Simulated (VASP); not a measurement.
# A VASP study of Bismuth (PBEsol): structure first, properties next, part 2 of 4

How well does PBEsol reproduce what experiment finds for Bismuth? The cell is relaxed first, and properties follow on it. The start is a cell from a database of measured crystal structures.

VASP 6.6.1, plane waves and PAW; the level of theory is named at each step.

Still holding for the runs below: The k-mesh is coarse for a metal.

So far. Step 2 (Full relaxation (PBEsol)): It ends with a largest force of 0.009 eV/Å and a pressure of 0.01 GPa. The volume lies -1.3 % from that of the database's start, which holds the thermal and zero-point expansion of its experiment. Step 3 (Second relaxation): It ends with a largest force of 0.009 eV/Å and a pressure of -0.01 GPa. The volume moved by under 0.01 %: the run met its threshold at the first step. The relaxed cell has a = 4.517, c = 11.754 Å (conventional setting).

The database entry behind the starting cell lists a temperature near 78 K, so it need not match the best structure at ambient conditions.

## (4) Single point with fields (PBEsol)

Level of this step: PBEsol; plane waves and PAW (Bi_d) (VASP).

The relaxed cell gets a fresh self-consistent run, on a basis set for its own volume, to fix the density and to check the remaining stress.

File INCAR:

```
SYSTEM = Bi
PREC = Accurate
ENCUT = 400
EDIFF = 1E-06
NELM = 100
ISMEAR = 1
SIGMA = 0.2
LREAL = .FALSE.
ALGO = Normal
GGA = PS
NBANDS = 21
LORBIT = 11
LWAVE = .FALSE.
LCHARG = .TRUE.
ISIF = 2
LELF = .TRUE.
LVHAR = .TRUE.
```

File POSCAR:

```
Bi
1.0
    2.2584150306      1.3038965259      3.9179563407
   -2.2584150306      1.3038965259      3.9179563407
    0.0000000000     -2.6077930518      3.9179563407
Bi
2
Direct
    0.2351469672      0.2351469672      0.2351469672
    0.7648530328      0.7648530328      0.7648530328
```

File KPOINTS:

```
Automatic mesh
0
Gamma
6 6 6
0 0 0
```

Potentials, in the order of the species: Bi_d (PBE family, release 64).

The run is started by

```bash
$ mpirun -np 2 vasp_std
```

The log of the run:

```text
[banner, memory and clock lines left out]
running    2 mpi-ranks, on    1 nodes
 distrk:  each k-point on    2 cores,    1 groups
 distr:  one band on    1 cores,    2 groups

 POSCAR found type information on POSCAR Bi
 POSCAR found :  1 types and       2 ions
 [... a notice as in an earlier step ...]

 LDA part: xc-table for (Slater+PW92), standard interpolation
|                                                                             |
|           W    W    AA    RRRRR   N    N  II  N    N   GGGG   !!!           |
|           W    W   A  A   R    R  NN   N  II  NN   N  G    G  !!!           |
|           W    W  A    A  R    R  N N  N  II  N N  N  G       !!!           |
|           W WW W  AAAAAA  RRRRR   N  N N  II  N  N N  G  GGG   !            |
|           WW  WW  A    A  R   R   N   NN  II  N   NN  G    G                |
|           W    W  A    A  R    R  N    N  II  N    N   GGGG   !!!           |
|                                                                             |
|     The number of bands has been changed from the values supplied in        |
|     The orbitals not found in the WAVECAR file will be initialized with     |
|     random numbers, which is usually adequate. For correlated               |
|     calculations, however, you should redo the groundstate calculation.     |
|     I found NBANDS = 21. Now, NBANDS = 22.                                  |
|                                                                             |

 POSCAR, INCAR and KPOINTS ok, starting setup
 FFT: planning ... GRIDC
 FFT: planning ... GRID_SOFT
 FFT: planning ... GRID
 WAVECAR not read
 entering main loop
       N       E                     dE             d eps       ncg     rms          rms(c)
DAV:   1     0.280661167567E+03    0.28066E+03   -0.14275E+04  1416   0.140E+03
DAV:   2     0.145797058686E+02   -0.26608E+03   -0.25950E+03  1450   0.392E+02
DAV:   3    -0.788363592876E+01   -0.22463E+02   -0.22293E+02  1726   0.133E+02
DAV:   4    -0.861972710274E+01   -0.73609E+00   -0.73593E+00  1832   0.269E+01
DAV:   5    -0.864215829158E+01   -0.22431E-01   -0.22431E-01  1970   0.411E+00    0.107E+00
DAV:   6    -0.862925523660E+01    0.12903E-01   -0.18696E-02  1926   0.159E+00    0.624E-01
DAV:   7    -0.862423096463E+01    0.50243E-02   -0.13003E-02  1718   0.127E+00    0.119E-01
DAV:   8    -0.862422859248E+01    0.23722E-05   -0.14512E-03  1660   0.417E-01    0.232E-02
DAV:   9    -0.862424168956E+01   -0.13097E-04   -0.69641E-05  2104   0.664E-02    0.106E-02
DAV:  10    -0.862424050321E+01    0.11863E-05   -0.49789E-06  1402   0.224E-02    0.261E-03
DAV:  11    -0.862424062373E+01   -0.12052E-06   -0.46818E-07  1040   0.728E-03
   1 F= -.86242406E+01 E0= -.86240895E+01  d E =-.453476E-03
```

Elapsed: 10 s, on 2 MPI ranks of Intel Xeon Platinum 8259CL at 2.50GHz (Skylake/Cascade Lake), shared host; peak memory 0.28 GiB; 20 s of CPU time.

From OUTCAR (step 4):

```text
The static configuration has the point symmetry D_3d.

 Found     32 irreducible k-points:

   k-points           NKPTS =     32   k-points in BZ     NKDIM =     32   number of bands    NBANDS=     22

   NELECT =      30.0000    total number of electrons

 E-fermi :   6.2886

 k-point     1 :       0.0000    0.0000    0.0000
  band No.  band energies     occupation
    ...
     11      -6.8423      2.00000
     12      -1.0680      2.00000
     13       4.8211      2.00000
     14       5.1350      2.00000
     15       5.1350      2.00000
     16       8.9649     -0.00000
     17       9.3676     -0.00000
     18       9.3676     -0.00000
     19      11.9070      0.00000
     20      12.0951      0.00000
    ...

 k-point     3 :       0.3333   -0.0000   -0.0000
  band No.  band energies     occupation
    ...
     11      -5.8083      2.00000
     12      -3.0286      2.00000
     13       4.9821      2.00000
     14       5.1695      2.00000
     15       5.5227      2.00000
     16       6.8682     -0.00033
     17       7.4876     -0.00000
     18       7.7404     -0.00000
     19      12.1848      0.00000
     20      13.2506      0.00000
    ...

  Total       -0.0080762     -0.0080762      0.0026856      0.0000000      0.0000000      0.0000000
  in kB       -0.1869219     -0.1869219      0.0621571      0.0000000      0.0000000      0.0000000
  external PRESSURE =      -0.1038956 kB  Pullay stress =       0.0000000 kB

 POSITION                                       TOTAL-FORCE (eV/Angst)
 -----------------------------------------------------------------------------------
      0.00000      0.00000      2.76389         0.000000      0.000000     -0.009417
      0.00000      0.00000      8.98998         0.000000     -0.000000      0.009417
 -----------------------------------------------------------------------------------
    total drift:                                0.000000     -0.000000      0.000000

  FREE ENERGIE OF THE ION-ELECTRON SYSTEM (eV)
  ---------------------------------------------------
  free  energy   TOTEN  =        -8.6242406237 eV

  energy  without entropy=       -8.6237871478  energy(sigma->0) =       -8.62408947

[... 10 parts as in an earlier step ...]

[... 3 further parts left out ...]
```

This step gave:

```yaml
scf_cycles: 11
bands: 22
pressure: -0.01039 GPa
```

Valence electrons inside each PAW sphere by angular momentum. Sphere charges, by row:

| atom | s (e) | p (e) | d (e) | tot (e) |
| --- | --- | --- | --- | --- |
| Bi1 | 1.525 | 1.359 | 9.914 | 12.8 |
| Bi2 | 1.525 | 1.359 | 9.914 | 12.8 |

ELF in the ac plane of the conventional cell at fractional y = 0.333, with atoms of Bi within 0.2 Å of it. It is the smooth field of the valence electrons, not physical close to the nuclei.

Ten even steps from '0' (0.03) to '9' (0.55), each cell a mean:
```
45654335676533
67776421121124
67777521000024
78887531000125
78887531000125
67776521000124
56765322333223
34443346888753
32112579999985
42114799565897
53235798474797
65556779767987
66666667777766
66766544444445
56665421111123
34543210000012
45554210000012
56666432222234
66666655555556
66666777888777
64446789656887
53225798474797
41113699766997
22222478999975
```
Columns run along a (4.5 Å), rows up along c (11.8 Å), edges of the conventional cell, whose origin can differ from the input's. Atoms in or near the plane, at fractional coordinates: Bi at (0.67, 0.57), Bi at (0.67, 0.10).

Valence density in the ac plane of the conventional cell at fractional y = 0.333, with atoms of Bi within 0.2 Å of it. It is the smooth field of the valence electrons, not physical close to the nuclei.

Ten steps, logarithmic in the rise over the least value, from '0' (0.02 × 1e0 e/Å³) to '9' (9.47 × 1e0 e/Å³), each cell a mean:
```
11111111111111
12221100000001
22222100000001
22222100000001
22222100000001
12222100000001
11221100000001
11111112222211
10001124565431
10001246898742
11011247999742
11111235677532
12221122333221
12222111111111
12221100000001
11111000000000
11111000000000
12221100000001
12222111111111
11111223454322
11111236788642
10001247999742
10001236788642
10000123444321
```
Columns run along a (4.5 Å), rows up along c (11.8 Å), edges of the conventional cell, whose origin can differ from the input's. Atoms in or near the plane, at fractional coordinates: Bi at (0.67, 0.57), Bi at (0.67, 0.10).

Electrostatic potential energy in the ac plane of the conventional cell at fractional y = 0.333, with atoms of Bi within 0.2 Å of it. With pseudopotentials it is smooth inside the atoms' cores, unlike the true potential.

Values in eV, 24 rows by 14 columns, each cell a mean:
```
  2   1   1   1   2   2   2   1   0   0   0   1   2   2
  0  -1  -2  -1   0   2   3   3   3   3   3   3   3   2
  0  -2  -2  -2  -1   1   3   3   4   4   4   3   3   2
  0  -1  -2  -1   0   2   3   3   4   4   4   4   3   2
  0  -2  -2  -2   0   1   3   3   4   4   4   4   3   2
  0  -2  -2  -2  -1   1   3   3   4   4   4   3   3   2
  1  -1  -1  -1   1   2   2   3   3   3   3   3   3   2
  2   2   2   2   2   2   1   0  -2  -3  -2  -1   1   2
  2   3   3   3   2   1  -3 -15 -33 -43 -36 -18  -4   0
  1   3   3   3   2  -2 -15 -52 -80 -84 -81 -58 -20  -2
  1   3   3   3   1  -2 -19 -61 -85 -85 -85 -68 -25  -3
  1   1   1   1   1  -1  -7 -29 -56 -66 -59 -34  -9  -1
  0  -1  -1  -1   0   1   0  -3  -8 -11  -8  -3  -1   1
  0  -2  -2  -2   0   1   2   2   2   1   1   2   2   1
  1  -1  -1  -1   0   2   3   3   4   4   4   3   3   2
  2   1   1   1   2   3   3   4   4   4   4   4   3   3
  2   1   0   0   1   2   3   4   4   4   4   4   3   3
  0  -1  -2  -1   0   2   3   3   3   3   3   3   3   2
  0  -2  -2  -2   0   1   1   1   0  -1   0   1   1   1
  1   0   0   0   1   0  -2  -8 -20 -26 -22 -10  -2   0
  1   2   2   2   1  -1 -11 -42 -71 -79 -74 -48 -15  -2
  1   3   3   3   1  -2 -20 -63 -85 -85 -85 -70 -26  -3
  2   3   3   3   2  -1 -10 -40 -70 -78 -72 -46 -14  -2
  2   3   3   3   2   1  -1  -6 -17 -23 -18  -8  -2   1
```
Columns run along a (4.5 Å; values clipped at the 3rd and 97th percentile), rows up along c (11.8 Å), edges of the conventional cell, whose origin can differ from the input's. Atoms in or near the plane, at fractional coordinates: Bi at (0.67, 0.57), Bi at (0.67, 0.10).

In this run the pressure is -0.01 GPa, small enough to go on.

## (5) Band structure (PBEsol)

Levels along the symmetry lines show where the bands peak and cross; KPOINTS_OPT computes them in the converged potential.

File INCAR:

```
SYSTEM = Bi
PREC = Accurate
ENCUT = 400
EDIFF = 1E-06
NELM = 100
ISMEAR = 1
SIGMA = 0.2
LREAL = .FALSE.
ALGO = Normal
GGA = PS
NBANDS = 27
LORBIT = 11
LWAVE = .FALSE.
LCHARG = .FALSE.
KPAR = 2
```

POSCAR is that of step 4.

KPOINTS is that of step 4.

File KPOINTS_OPT:

```
Line mode
16
Line-mode
Reciprocal
  0.00000000   0.00000000   0.00000000 GAMMA
  0.50000000   0.00000000   0.00000000 L

  0.50000000   0.00000000   0.00000000 L
  0.50000000   0.24050397  -0.24050397 B1

  0.75949603   0.50000000   0.24050397 B
  0.50000000   0.50000000   0.50000000 Z

  0.50000000   0.50000000   0.50000000 Z
  0.00000000   0.00000000   0.00000000 GAMMA

  0.00000000   0.00000000   0.00000000 GAMMA
  0.37025198   0.00000000  -0.37025198 X

  0.62974802   0.37025198   0.00000000 Q
  0.50000000   0.50000000   0.00000000 F

  0.50000000   0.50000000   0.00000000 F
  0.62974802   0.62974802   0.24050397 P1

  0.62974802   0.62974802   0.24050397 P1
  0.50000000   0.50000000   0.50000000 Z

  0.50000000   0.00000000   0.00000000 L
  0.75949603   0.37025198   0.37025198 P
```

The run is started by

```bash
$ mpirun -np 2 vasp_std
```

The log of the run:

```text
[... set-up lines as in an earlier step ...]
 entering main loop
       N       E                     dE             d eps       ncg     rms          rms(c)
DAV:   1     0.295124030401E+03    0.29512E+03   -0.13431E+04  1744   0.114E+03
DAV:   2     0.187065172209E+02   -0.27642E+03   -0.26656E+03  1774   0.343E+02
DAV:   3    -0.772690816395E+01   -0.26433E+02   -0.26183E+02  1979   0.118E+02
DAV:   4    -0.861417289206E+01   -0.88726E+00   -0.88657E+00  2242   0.238E+01
DAV:   5    -0.864214171302E+01   -0.27969E-01   -0.27967E-01  2403   0.371E+00    0.107E+00
DAV:   6    -0.862924934472E+01    0.12892E-01   -0.16807E-02  2362   0.131E+00    0.624E-01
DAV:   7    -0.862422376407E+01    0.50256E-02   -0.10892E-02  2257   0.102E+00    0.119E-01
DAV:   8    -0.862422848847E+01   -0.47244E-05   -0.14383E-03  2089   0.356E-01    0.224E-02
DAV:   9    -0.862424201934E+01   -0.13531E-04   -0.72852E-05  2535   0.552E-02    0.979E-03
DAV:  10    -0.862424056000E+01    0.14593E-05   -0.46817E-06  1960   0.196E-02    0.256E-03
DAV:  11    -0.862424061778E+01   -0.57780E-07   -0.32253E-07  1258   0.491E-03
   1 F= -.86242406E+01 E0= -.86240895E+01  d E =-.453465E-03
 Start KPOINTS_OPT (optional k-point list driver)
k-point batch [1-32\144]
       N       E                     dE             ncg
DAV:   1    -0.249087613332E+03   -0.18271E+05     1744
DAV:   2    -0.917328010413E+04   -0.89242E+04     1819
DAV:   3    -0.100322029608E+05   -0.85892E+03     2037
DAV:   4    -0.100612302591E+05   -0.29027E+02     2148
DAV:   5    -0.100622806560E+05   -0.10504E+01     2422
DAV:   6    -0.100622987526E+05   -0.18097E-01     2287
DAV:   7    -0.100622991775E+05   -0.42486E-03     2408
DAV:   8    -0.100622991837E+05   -0.62138E-05     1878
DAV:   9    -0.100622991840E+05   -0.37753E-06     1204
[...]
k-point batch [129-144\144]
       N       E                     dE             ncg
DAV:   1     0.110099727648E+05   -0.12300E+05      864
DAV:   2     0.664383316656E+04   -0.43661E+04      880
DAV:   3     0.621587026037E+04   -0.42796E+03     1090
DAV:   4     0.620160555454E+04   -0.14265E+02     1080
DAV:   5     0.620100485467E+04   -0.60070E+00     1256
DAV:   6     0.620099584243E+04   -0.90122E-02     1164
DAV:   7     0.620099561504E+04   -0.22739E-03     1261
DAV:   8     0.620099561195E+04   -0.30944E-05      920
DAV:   9     0.620099561176E+04   -0.18459E-06      693
```

The job ended after 51 s (2 MPI ranks; peak memory 0.38 GiB).

OUTCAR, selected parts (step 5):

```text
   k-points           NKPTS =     32   k-points in BZ     NKDIM =     32   number of bands    NBANDS=     27

   NELECT =      30.0000    total number of electrons

 E-fermi :   6.2886

 k-point     1 :       0.0000    0.0000    0.0000
  band No.  band energies     occupation
    ...
     11      -6.8423      2.00000
     12      -1.0680      2.00000
     13       4.8211      2.00000
     14       5.1350      2.00000
     15       5.1350      2.00000
     16       8.9648     -0.00000
     17       9.3676     -0.00000
     18       9.3676     -0.00000
     19      11.9070      0.00000
     20      12.0951      0.00000
    ...

  Total       -0.0070262     -0.0070262      0.0038068      0.0000000     -0.0000000      0.0000000
  in kB       -0.1626209     -0.1626209      0.0881073      0.0000000     -0.0000000      0.0000000
  external PRESSURE =      -0.0790448 kB  Pullay stress =       0.0000000 kB

 POSITION                                       TOTAL-FORCE (eV/Angst)
 -----------------------------------------------------------------------------------
      0.00000      0.00000      2.76389         0.000000      0.000000     -0.009226
      0.00000      0.00000      8.98998         0.000000      0.000000      0.009226
 -----------------------------------------------------------------------------------
    total drift:                                0.000000     -0.000000      0.000000

  FREE ENERGIE OF THE ION-ELECTRON SYSTEM (eV)
  ---------------------------------------------------
  free  energy   TOTEN  =        -8.6242406178 eV

  energy  without entropy=       -8.6237871530  energy(sigma->0) =       -8.62408946

[... 13 parts as in an earlier step ...]

[... 3 further parts left out ...]
```

Spin-orbit coupling is off here; with elements this heavy it splits and shifts levels by tenths of an eV or more.

Numbers from this step:

```
bands    : 27
pressure : -0.007904 GPa
```

The electronic bands at the labelled points (eV, zero at the Fermi level; # counts the bands kept):

| point | #1 | #2 | #3 | #4 | #5 | #6 | #7 | #8 |
| --- | --- | --- | --- | --- | --- | --- | --- | --- |
| Γ | -7.36 | -1.47 | -1.15 | -1.15 | 2.68 | 3.08 | 3.08 | 5.62 |
| 0.47 of the way | -8.45 | -1.34 | -1.15 | -1.01 | 1.34 | 1.89 | 2.04 | 5.18 |
| L | -10.53 | -1.23 | -1.06 | -0.21 | -0.21 | 0.50 | 0.99 | 7.59 |
| 0.47 of the way | -10.52 | -3.22 | -2.32 | -0.96 | 0.57 | 2.81 | 3.55 | 6.67 |
| B1 | -10.19 | -4.12 | -4.04 | -0.31 | 0.80 | 5.10 | 5.12 | 6.16 |
| jump to B | -10.19 | -4.12 | -4.04 | -0.31 | 0.80 | 5.10 | 5.12 | 6.16 |
| 0.47 of the way | -9.91 | -3.52 | -2.80 | 0.00 | 0.48 | 3.82 | 4.31 | 5.95 |
| Z | -9.98 | -0.83 | -0.50 | -0.50 | 0.69 | 0.69 | 0.75 | 7.13 |
| 0.47 of the way | -8.69 | -1.04 | -0.91 | -0.91 | 1.49 | 1.73 | 1.73 | 5.31 |
| Γ | -7.36 | -1.47 | -1.15 | -1.15 | 2.68 | 3.08 | 3.08 | 5.62 |
| 0.47 of the way | -8.77 | -2.48 | -0.62 | -0.62 | 0.57 | 0.99 | 3.75 | 4.85 |
| X | -10.20 | -4.42 | -2.47 | -2.47 | 3.08 | 3.20 | 4.73 | 6.11 |
| jump to Q | -10.20 | -4.42 | -2.47 | -2.47 | 3.08 | 3.20 | 4.73 | 6.11 |
| 0.47 of the way | -9.64 | -4.67 | -2.88 | -2.78 | 2.93 | 4.29 | 4.86 | 6.71 |
| F | -9.39 | -4.75 | -3.05 | -2.89 | 2.41 | 5.09 | 5.51 | 6.99 |
| 0.47 of the way | -9.53 | -4.70 | -2.88 | -2.79 | 2.62 | 4.67 | 5.07 | 6.78 |
| P1 | -9.91 | -4.49 | -2.43 | -2.39 | 2.91 | 3.61 | 4.60 | 6.15 |
| 0.53 of the way | -9.92 | -3.10 | -1.49 | -1.24 | 1.66 | 2.00 | 3.75 | 6.03 |
| Z | -9.98 | -0.83 | -0.50 | -0.50 | 0.69 | 0.69 | 0.75 | 7.13 |
| jump to L | -10.53 | -1.23 | -1.06 | -0.21 | -0.21 | 0.50 | 0.99 | 7.59 |
| 0.47 of the way | -10.38 | -3.04 | -1.66 | -1.48 | 1.44 | 1.93 | 2.91 | 5.94 |
| P | -9.91 | -4.49 | -2.43 | -2.39 | 2.91 | 3.61 | 4.60 | 6.15 |

There is no gap at this level.

(Part 2 of 4 ends here.)

[Lines on the potential files, build, host, timing and source positions are cut from VASP's logs without a mark.]

[Logs are printed without paths, hosts, clocks, repeated set-up lines and the standing remarks that a program may print on its own settings, such as how far it seeks lower states.]

[Hosts, paths, dates, database ids (printed as entryN), source tags and the programs' standing remarks are cut or masked in the printed files.]

[A measured line is paired with the nearest computed mode of its activity, which favours agreement.]

[In band tables of VASP the shares of atoms and orbitals are scaled to a sum of 1 inside the atoms' spheres.]
